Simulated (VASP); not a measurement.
# Te2W in VASP: single point with HSE06

Aim: the single point of Te2W with HSE06.

Program: VASP 6.6.1. These are calculated values, not measurements. Logs are shortened: lines on timing, memory, paths and dates and some standing lists are left out, and cuts for length are marked.

## Step 1: Starting point

The cell holds a slab with vacuum, 3 atoms: a = 3.411 Å, b = 3.411 Å, c = 25.320 Å, α = 90.00°, β = 90.00°, γ = 120.00°.

The cell was built by a generator and needn't be a form met in nature.

## Step 2: Single point, HSE06

Input file POSCAR:

```
Te2W
1.0
    3.4112733953      0.0000000000      0.0000000000
   -1.7056366976      2.9542494195      0.0000000000
    0.0000000000      0.0000000000     25.3200000000
Te W
2 1
Direct
    0.6666666667      0.3333333333      0.2968080505
    0.6666666667      0.3333333333      0.4422085342
    0.3333333333      0.6666666667      0.3695732991
```

Input file INCAR.step1:

```
PREC = Accurate ; ENCUT = 520
EDIFF = 1E-5 ; ISMEAR = 0
SIGMA = 0.04 ; LREAL = F
LASPH = T ; NELM = 100
ALGO = Normal ; ISIF = 2
LWAVE = T ; LCHARG = F
LDIPOL = T ; IDIPOL = 3
DIPOL = 0.5 0.5 0.370 ; GGA = PE
NBANDS = 20
```

Input file INCAR.step2:

```
PREC = Accurate ; ENCUT = 520
EDIFF = 1E-7 ; ISMEAR = 0
SIGMA = 0.04 ; LREAL = F
LASPH = T ; NELM = 100
ALGO = Normal ; ISIF = 2
LWAVE = F ; LCHARG = F
LDIPOL = T ; IDIPOL = 3
DIPOL = 0.5 0.5 0.370 ; GGA = PE
LHFCALC = T ; HFSCREEN = 0.2079
PRECFOCK = Normal ; ISTART = 1
NBANDS = 20
```

Input file KPOINTS:

```
Automatic mesh
0
Gamma
  6 6 1
```

Potentials or basis: VASP PAW PBE potentials, release 64 (Te, W_sv).

The run is started by

```console
cat potpaw_PBE.64/Te/POTCAR potpaw_PBE.64/W_sv/POTCAR > POTCAR
cp INCAR.step1 INCAR
mpirun -np 1 vasp_std > vasp.out
cp INCAR.step2 INCAR
mpirun -np 1 vasp_std > vasp.out
```

OUTCAR:

```text
PREC = Accurate
   ENCUT = 520
   EDIFF = 1E-7
   ISMEAR = 0
   LREAL = F
   LASPH = T
   NELM = 100
   ISIF = 2
   GGA = PE
   LHFCALC = T
   HFSCREEN = 0.2079
   PRECFOCK = Normal
   ISTART = 1

 ion  position               nearest neighbor table
   1  0.667  0.333  0.297-   3 2.70   3 2.70   3 2.70   2 3.68
   2  0.667  0.333  0.442-   3 2.69   3 2.69   3 2.69   1 3.68
   3  0.333  0.667  0.370-   2 2.69   2 2.69   2 2.69   1 2.70   1 2.70   1 2.70

  LATTYP: Found a hexagonal cell.
 ALAT       =     3.4112733953
 C/A-ratio  =     7.4224481787

  Lattice vectors:

 A1 = (   3.4112733953,   0.0000000000,   0.0000000000)
 A2 = (  -1.7056366976,   2.9542494195,   0.0000000000)
 A3 = (   0.0000000000,   0.0000000000,  25.3200000000)

Analysis of symmetry for initial positions (statically):
=====================================================================
 Subroutine PRICEL returns:
 Original cell was already a primitive cell.

 Routine SETGRP: Setting up the symmetry group for a
 hexagonal supercell.

 Subroutine GETGRP returns: Found  6 space group operations
 (whereof  6 operations were pure point group operations)
 out of a pool of 24 trial point group operations.

The static configuration has the point symmetry C_3v.

Analysis of symmetry for dynamics (positions and initial velocities):
=====================================================================
 Subroutine PRICEL returns:
 Original cell was already a primitive cell.

 Routine SETGRP: Setting up the symmetry group for a
 hexagonal supercell.

 Subroutine GETGRP returns: Found  6 space group operations
 (whereof  6 operations were pure point group operations)
 out of a pool of 24 trial point group operations.

The dynamic configuration has the point symmetry C_3v.

 Subroutine INISYM returns: Found  6 space group operations
 (whereof  6 operations are pure point group operations),
 and found     1 'primitive' translations

----------------------------------------------------------------------------------------

                                     Primitive cell

  volume of cell :     255.1687

  direct lattice vectors                    reciprocal lattice vectors
[... 80 lines left out ...]
   TEBEG  =    0.0;   TEEND  =   0.0 temperature during run
   PSTRESS=    0.0 pullay stress
   NELECT =      26.0000    total number of electrons
   NUPDOWN=      -1.0000    fix difference up-down
   EMIN   =  10.00;   EMAX   =-10.00  energy-range for DOS
   EFERMI =   0.00;   METHOD = LEGACY
   ISMEAR =     0;   SIGMA  =   0.04  broadening in eV -4-tet -1-fermi 0-gaus
   EFERMI_NEDOS =   21; number of points for ismear=-14 and -15
   IALGO  =     38    algorithm
   IMIX   =      1    mixing-type and parameters
     AMIX     =   0.40;   BMIX     =  1.00
     AMIX_MAG =   1.60;   BMIX_MAG =  1.00
  volume/ion in A,a.u.               =      85.06       573.99
  Fermi-wavevector in a.u.,A,eV,Ry     =   0.764640  1.444959  7.954970  0.584674
  Thomas-Fermi vector in A             =   1.864586
   LORBIT       =      0    0 simple, 1 ext, 2 COOP (PROOUT), +10 PAW based schemes
   GGA     = PE    functional components
   LHFCALC =     T    Hartree Fock is set to
   PRECFOCK=normal    Normal, Fast or Accurate (Low or Medium for compatibility)
   ENCUT4O =  -1.0   cutoff for four orbital integrals eV
   NKREDX  =     1    reduce k-point grid by
   NKREDY  =     1    reduce k-point grid by
   NKREDZ  =     1    reduce k-point grid by
   AEXX    =    0.2500 exact exchange contribution
   HFSCREEN=    0.2079 screening length (either q_TF or 0.3 A-1)
   HFSCREENC=   0.2079 screening length for correlation (either q_TF or 0.3 A-1)
   ENCUTFOCK=  -1.0 apply spherical cutoff to Coloumb kernel
   IVDW    =     0    specifies the selected vdW correction
   LEPSILON=     F    determine dielectric tensor
   LRPA    =     F    only Hartree local field effects (RPA)
 non-spin polarized calculation
 Gauss-broadening in eV      SIGMA  =   0.04
  energy-cutoff  :      520.00
  volume of cell :      255.17
 maximum number of plane-waves:      6897
 NGX is ok and might be reduce to    28
  NGX = 20; NGY = 20; NGZ =150

 number of electron      25.9999999 magnetization

 dipolmoment           0.000000      0.000000      0.000223 electrons x Angstroem

 Free energy of the ion-electron system (eV)
  ---------------------------------------------------
  ext. energy  EPLUGINS =         0.00000000
  ---------------------------------------------------
  free energy    TOTEN  =       -23.26172337 eV

  energy without entropy =      -23.26172337  energy(sigma->0) =      -23.26172337

 E-fermi :  -0.8128     XC(G=0):  -3.0014

 val. band max:       -1.2292388181   @ k =   0.3333   0.3333   0.0000
 cond. band min:       0.4736870996   @ k =   0.1667   0.1667   0.0000
 fundamental gap:      1.7029259178
 Fermi energy:        -0.8127934471

 k-point     1 :       0.0000    0.0000    0.0000
  band No.  band energies     occupation
      1     -79.0564      2.00000
      2     -41.9121      2.00000
      3     -41.7243      2.00000
      4     -41.7243      2.00000
      5     -16.0797      2.00000
      6     -14.7850      2.00000
[... 150 lines left out ...]
     19       4.6738      0.00000
     20       6.4752      0.00000

------------------------ aborting loop because EDIFF is reached ----------------------------------------

 vacuum level on the upper side and lower side of the slab       (xc-potential included)        -0.187        -0.192

  FORCE on cell =-STRESS in cart. coord.  units (eV):
  Direction    XX          YY          ZZ          XY          YZ          ZX
  --------------------------------------------------------------------------------------
  -------------------------------------------------------------------------------------
  Total        2.3684888      2.3684888     -0.3517058      0.0000000      0.0000000      0.0000000
  in kB       14.8714916     14.8714916     -2.2083239      0.0000000      0.0000000      0.0000000
  external PRESSURE =       9.1782197 kB  Pullay stress =       0.0000000 kB

 VOLUME and BASIS-vectors are now :
 -----------------------------------------------------------------------------
  energy-cutoff  :      520.00
  volume of cell :      255.17
      direct lattice vectors                 reciprocal lattice vectors
     3.411273395  0.000000000  0.000000000     0.293145663  0.169247727  0.000000000
    -1.705636698  2.954249419  0.000000000     0.000000000  0.338495455  0.000000000
     0.000000000  0.000000000 25.320000000     0.000000000  0.000000000  0.039494471

 POSITION                                       TOTAL-FORCE (eV/Angst)
 -----------------------------------------------------------------------------------
      1.70564      0.98475      7.51518        -0.000000      0.000000      0.118014
      1.70564      0.98475     11.19672        -0.000000      0.000000     -0.074802
     -0.00000      1.96950      9.35760         0.000000     -0.000000     -0.043212
 -----------------------------------------------------------------------------------
    total drift:                               -0.000001      0.000001     -0.000175

  FREE ENERGIE OF THE ION-ELECTRON SYSTEM (eV)
  ---------------------------------------------------
  free  energy   TOTEN  =       -23.2617233692 eV

  energy  without entropy=      -23.2617233692  energy(sigma->0) =      -23.26172337

 vacuum level on the upper side and lower side of the slab         3.483         3.479
```

It took 36 min on 1 thread of Intel Xeon Platinum 8259CL at 2.50GHz (Skylake/Cascade Lake), shared host; peak memory 0.54 GiB.

Results:

```yaml
Free_energy: -23.2617 eV
Largest_force: 0.118 eV/Å
Band_gap_on_the_k_mesh: 1.70 eV, indirect (least direct gap 2.01 eV)
```

Forces on the atoms (eV/Å):
```
Te   0.000  0.000  0.118
Te   0.000  0.000 -0.075
W    0.000  0.000 -0.043
```

Caveat: the PAW data sets were made with another functional, which shifts forces and pressure a little; spin-orbit coupling is left out, which moves the levels of the heavy elements.
